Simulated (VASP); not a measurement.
## A VASP 6.6.1 single-point calculation on YP

INCAR

```
EDIFF = 1E-7
ISIF = 2
LCHARG = .FALSE.
LREAL = .FALSE.
GGA = PE
ISMEAR = -1
NBANDS = 15
LWAVE = .FALSE.
SIGMA = 0.02
PREC = Accurate
ENCUT = 520
NELM = 79
NSW = 0
IBRION = -1
LASPH = .TRUE.
```

KPOINTS

```
KPOINTS created by Atomic Simulation Environment
0
Gamma
2 2 2
0 0 0
```

POSCAR

```
Y  P
 1.0000000000000000
    -0.0324000000000000    2.8035000000000001    2.8342000000000001
     2.8683999999999998    0.0253000000000000    2.7765000000000000
     2.9422999999999999    2.8197000000000001   -0.0486000000000000
 Y   P
   1   1
Cartesian
  5.7700272699999999  2.8432624500000001  2.7003506399999999
  2.8677150999999999  2.9128907599999998  2.8223291900000000
```

The recommended PBE PAW datasets give the neutral cell 16 valence electrons.

Command

```
mpirun -np 1 vasp_std
```

OSZICAR

```
N       E                     dE             d eps       ncg     rms          rms(c)
DAV:   1     0.449352105292E+02    0.44935E+02   -0.76768E+03   240   0.100E+03
DAV:   2    -0.129063145021E+02   -0.57842E+02   -0.53598E+02   319   0.194E+02
DAV:   3    -0.153327484147E+02   -0.24264E+01   -0.24115E+01   364   0.293E+01
DAV:   4    -0.154003019732E+02   -0.67554E-01   -0.67548E-01   314   0.404E+00
DAV:   5    -0.154010585239E+02   -0.75655E-03   -0.75654E-03   325   0.406E-01    0.290E+01
DAV:   6    -0.140721183696E+02    0.13289E+01   -0.26318E+00   240   0.850E+00    0.227E+01
DAV:   7    -0.140248950102E+02    0.47223E-01   -0.18798E-01   340   0.265E+00    0.121E+01
DAV:   8    -0.140183087638E+02    0.65862E-02   -0.48678E-02   306   0.124E+00    0.117E+00
DAV:   9    -0.140166160052E+02    0.16928E-02   -0.15433E-02   282   0.650E-01    0.638E-01
DAV:  10    -0.140159801798E+02    0.63583E-03   -0.85395E-04   261   0.210E-01    0.410E-01
DAV:  11    -0.140154563717E+02    0.52381E-03   -0.10733E-03   275   0.200E-01    0.656E-02
DAV:  12    -0.140154604503E+02   -0.40786E-05   -0.99954E-05   317   0.600E-02    0.571E-02
DAV:  13    -0.140154654880E+02   -0.50377E-05   -0.57889E-06   290   0.172E-02    0.596E-02
DAV:  14    -0.140154574758E+02    0.80121E-05   -0.12890E-05   247   0.224E-02    0.707E-03
DAV:  15    -0.140154574001E+02    0.75713E-07   -0.97980E-07   324   0.682E-03
   1 F= -.14015457E+02 E0= -.14013471E+02  d E =-.397353E-02
```

Standard output (part)

```
POSCAR found type information on POSCAR Y P
 POSCAR found :  2 types and       2 ions
 LDA part: xc-table for (Slater+PW92), standard interpolation
 POSCAR, INCAR and KPOINTS ok, starting setup
 WAVECAR not read
 entering main loop
```

From OUTCAR

```
k-points           NKPTS =      8   k-points in BZ     NKDIM =      8   number of bands    NBANDS=     15

   NELECT =      16.0000    total number of electrons

   dimension x,y,z NGX =    30 NGY =   30 NGZ =   30
   dimension x,y,z NGXF=    60 NGYF=   60 NGZF=   60

  energy-cutoff  :      520.00
  volume of cell :       46.26
      direct lattice vectors                 reciprocal lattice vectors
    -0.032400000  2.803500000  2.834200000    -0.169266196  0.179611664  0.173232120
     2.868400000  0.025300000  2.776500000     0.175702038 -0.180234066  0.180290364
     2.942300000  2.819700000 -0.048600000     0.166717211  0.177685080 -0.173854522

 k-points in reciprocal lattice and weights: KPOINTS created by Atomic Simulation Env
   0.00000000  0.00000000  0.00000000       0.125
   0.50000000  0.00000000  0.00000000       0.125
  -0.00000000  0.50000000 -0.00000000       0.125
   0.50000000  0.50000000 -0.00000000       0.125
   0.00000000 -0.00000000  0.50000000       0.125
   0.50000000  0.00000000  0.50000000       0.125
  -0.00000000  0.50000000  0.50000000       0.125
   0.50000000  0.50000000  0.50000000       0.125

 E-fermi :   4.3024

 k-point     1 :       0.0000    0.0000    0.0000
  band No.  band energies     occupation
      1     -37.6524      2.00000
      2     -17.5997      2.00000
      3     -17.5921      2.00000
      4     -17.5725      2.00000
      5      -6.1240      2.00000
      6       4.3401      0.26471
      7       4.4419      0.00187
      8       4.5647      0.00000
      9       5.7245      0.00000
     10       6.0749      0.00000
     11       6.1385      0.00000
     12       6.5255      0.00000
     13       6.7966      0.00000
     14       8.6606      0.00000
     15      12.5605      0.00000

 k-point     2 :       0.5000    0.0000    0.0000
  band No.  band energies     occupation
      1     -37.6367      2.00000
      2     -17.8408      2.00000
      3     -17.6137      2.00000
      4     -17.6014      2.00000
      5      -4.5904      2.00000
      6       0.0819      2.00000
      7       2.2443      2.00000
      8       2.4335      2.00000
      9       8.1370      0.00000
     10       8.3230      0.00000
     11       8.6815      0.00000
     12       8.8815      0.00000
     13      11.3186      0.00000
     14      11.7719      0.00000
     15      12.2368      0.00000

 k-point     3 :      -0.0000    0.5000   -0.0000
  band No.  band energies     occupation
      1     -37.6342      2.00000
      2     -17.8415      2.00000
      3     -17.6310      2.00000
      4     -17.6118      2.00000
      5      -4.5126      2.00000
      6       0.1208      2.00000
      7       2.1157      2.00000
      8       2.2582      2.00000
      9       8.0666      0.00000
     10       8.5672      0.00000
     11       8.6019      0.00000
     12       8.9236      0.00000
     13      11.0469      0.00000
     14      11.6393      0.00000
     15      12.5065      0.00000

 ...

  Total       -1.6567768      0.6865832     -0.0291206     -0.2084526     -0.1304180      0.4222049
  in kB      -57.3820461     23.7796364     -1.0085861     -7.2197038     -4.5169954     14.6229604
  external PRESSURE =     -11.5369986 kB  Pullay stress =       0.0000000 kB

 POSITION                                       TOTAL-FORCE (eV/Angst)
 -----------------------------------------------------------------------------------
      5.77003      2.84326      2.70035         0.167881      0.960991      0.674837
      2.86772      2.91289      2.82233        -0.167881     -0.960991     -0.674837
 -----------------------------------------------------------------------------------
    total drift:                                0.000020      0.000004     -0.000049

  FREE ENERGIE OF THE ION-ELECTRON SYSTEM (eV)
  ---------------------------------------------------
  free  energy   TOTEN  =       -14.0154574001 eV

  energy  without entropy=      -14.0114838663  energy(sigma->0) =      -14.01347063
```

It converged. Results: gap between bands v and c on the k mesh -0.46 eV (bands overlap: a metal); least direct gap on the k mesh 0.59 eV; pressure -1.2 GPa; largest force 1.19 eV/Å. Band v is the last that the valence electrons fill when counted band by band, and c is the next.

These settings aren't sound, so the numbers aren't properties of the crystal.

On sound settings PBE gives a gap of -0.63 eV on its mesh and a pressure of -0.6 GPa for the intended cell.

The run took about 11 s on one core of a shared host (Intel Xeon Platinum 8488C) and held 0.17 GiB at most.
